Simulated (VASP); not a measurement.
A cell of Ba (bcc) near equilibrium:

```
Ba
1.0
   -2.51317     2.51317     2.51317
    2.51317    -2.51317     2.51317
    2.51317     2.51317    -2.51317
Ba
1
Cartesian
  0.00000   0.00000   0.00000
```

Method: PBE GGA, VASP's PBE PAW potentials (set 64) (plane waves; VASP).

```json
[
 {"run": "as it is", "ΔE (meV/atom)": "0.0", "σxx": "0.03", "σyy": "0.03", "σzz": "0.03", "largest shear component, with its sign (GPa)": "0.00", "largest force (eV/Å)": "0.000"},
 {"run": "after one change", "ΔE (meV/atom)": "13.9", "σxx": "0.90", "σyy": "0.71", "σzz": "0.90", "largest shear component, with its sign (GPa)": "0.00", "largest force (eV/Å)": "0.000"}
]
```
Stress is in GPa, positive when the cell is compressed.

Q: Name the change that produced these shifts.
A) biaxial strain of -4.0 % in the xz plane
B) isotropic strain of +2.0 %
C) isotropic strain of +0.5 %
D) biaxial strain of +4.0 % in the yz plane

A: A, biaxial strain of -4.0 % in the xz plane

The crystal is elemental Ba in the bcc structure.
